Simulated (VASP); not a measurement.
Si₂Mo (space group P6_222): the formation energy from VASP (plane waves, PAW) at several levels of theory. The references are the elements' solids at the same level; no temperature or zero-point terms are added.

| level | formation energy (eV/atom) |
|---|---|
| PBEsol | -0.575 |
| r2SCAN | -0.432 |

The cell of the PBEsol run:

```
MoSi2
1.0
    4.57578     0.00000     0.00000
   -2.28789     3.96274     0.00000
    0.00000     0.00000     6.56418
Si Mo
6 3
Cartesian
 -1.16120   3.31225   5.47015
  1.12669   0.65049   1.09403
  0.00000   1.30099   3.28209
  3.44909   0.65049   5.47015
  1.16120   3.31225   1.09403
  2.28789   2.66176   3.28209
  0.00000   3.96274   3.28209
  1.14394   1.98137   5.47015
  3.43183   1.98137   1.09403
```

Only levels that ran to the end are used. Left out are those held back, those with too coarse a band path, GW runs whose mesh misses a band edge, hybrids' fits of cells that aren't cubic and levels without matching references; a question may draw on a part of the rest.
